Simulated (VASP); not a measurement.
VASP runs on Ba₂HfO₄ (space group I4/mmm) share one base input (PBEsol GGA, plane waves, VASP's PBE PAW potentials (set 64)) and change the settings named in each case.

### POSCAR
```
Ba2HfO4
1
   -2.0802950000     2.0802950000     6.7778950000
    2.0802950000    -2.0802950000     6.7778950000
    2.0802950000     2.0802950000    -6.7778950000
Ba Hf O
2 1 4
Direct
  0.3525600000   0.3525600000   0.0000000000
  0.6474400000   0.6474400000   0.0000000000
  0.0000000000   0.0000000000   0.0000000000
  0.5000000000   0.0000000000   0.5000000000
  0.0000000000   0.5000000000   0.5000000000
  0.1546100000   0.1546100000   0.0000000000
  0.8453900000   0.8453900000   0.0000000000
```

**INCAR**
```
! general
SYSTEM   =  Ba2HfO4
PREC     =  Accurate
ENCUT    =  400   ! plane-wave cut-off (eV)
LREAL    =  .FALSE.
LASPH    =  .TRUE.

! electronic loop
EDIFF    =  1E-6
NELM     =  100
ALGO     =  Normal   ! blocked Davidson
LMAXMIX  =  6   ! l cut-off of mixed one-centre charges

! smearing
ISMEAR   =  0   ! Gaussian
SIGMA    =  0.01

! functional
GGA      =  PS   ! PBEsol

! ions
ISIF     =  2

! output
LWAVE    =  .FALSE.
LCHARG   =  .FALSE.
```

### KPOINTS
```
Automatic mesh
0
Gamma
6 6 6
0 0 0
```

POTCAR, in this order: Ba_sv Hf_pv O (PBE.64 set). Program: vasp_std.

| change | E(σ→0) (eV/atom) | pressure (GPa) | largest force (eV/Å) | gap on the mesh (eV) |
|---|---|---|---|---|
| base run | -8.3064 | -5.36 | 0.098 | 3.33 |
| GGA removed, POTCAR Ba_sv Hf_pv O (LDA.64 set) | -8.7055 | -8.54 | 0.149 | 3.28 |
| GGA_COMPAT = .FALSE., LNONCOLLINEAR = .TRUE., LSORBIT = .TRUE., MAGMOM = 0.0 0.0 0.0 0.0 0.0 0.0 0.0 0.0 0.0 0.0 0.0 0.0 0.0 0.0 0.0 0.0 0.0 0.0 0.0 0.0 0.0, program vasp_ncl | -8.4515 | -5.34 | 0.100 | 3.32 |
| KPOINTS 1×1×1 Γ-centred mesh | -6.6883 | 12.80 | 2.408 | - |
| LDAU = .TRUE., LDAUJ = 0 0 0, LDAUL = -1 2 -1, LDAUTYPE = 2, LDAUU = 0 6.0 0 | -7.7849 | -0.51 | 0.803 | 3.34 |
 Energies of different potentials or functionals have different zeros.  Unless said otherwise, spin-orbit coupling is left out, though it shifts the bands of the heavy elements here. At 400 eV the pressure can carry a Pulay error.

Left out are runs that ran out of time, are held back, or changed the cell or the kind of run, fixed moments of cells without a moment, rows past the twelfth, gaps on odd meshes, pressures of charged cells and columns that move by less than the noise.

The structure comes from a computed database's Ba2HfO4 entry; how it stands against other phases isn't given here. The cell was not relaxed at this level, forces remain on its atoms.
